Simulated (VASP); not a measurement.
Here is the system:

```xyz
2
Lattice="3.0417 0.0000 0.0000 0.0000 3.0417 0.0000 0.0000 0.0000 3.0417" Properties=species:S:1:pos:R:3 pbc="T T T"
Ti     0.0000     0.0000     0.0000
Ru     1.5208     1.5208     1.5208
```

Method: PBEsol GGA, VASP's PBE PAW potentials (set 64) (plane waves; VASP 6.6.1). Settings: 530 eV cut-off, 11×11×11 Γ-centred mesh, first-order Methfessel-Paxton smearing of 0.10 eV, potentials Ti_sv Ru_pv.

Finite-difference elastic constants of metals are sensitive to mesh and smearing; shear constants can be off by tens of GPa.

Q: Give the elastic stiffness tensor with the ions relaxed (GPa, in the frame of the cell).

A: 
```tsv
	xx	yy	zz	yz	xz	xy
xx	435	139	139	0.0	0.0	0.0
yy	139	435	139	0.0	0.0	0.0
zz	139	139	435	0.0	0.0	0.0
yz	0.0	0.0	0.0	91.3	0.0	0.0
xz	0.0	0.0	0.0	0.0	91.3	0.0
xy	0.0	0.0	0.0	0.0	0.0	91.3
```

Q: What does the run give for the Hill bulk modulus, Hill shear modulus, Young's modulus, Poisson's ratio?

A: 
| Quantity | Value |
|---|---|
| Hill bulk modulus | 238 GPa |
| Hill shear modulus | 111 GPa |
| Young's modulus | 2880 kbar |
| Poisson's ratio | 0.298 |

The structure comes from a computed database's TiRu entry (Pm-3m); how it stands against other phases isn't given here. It was relaxed first.
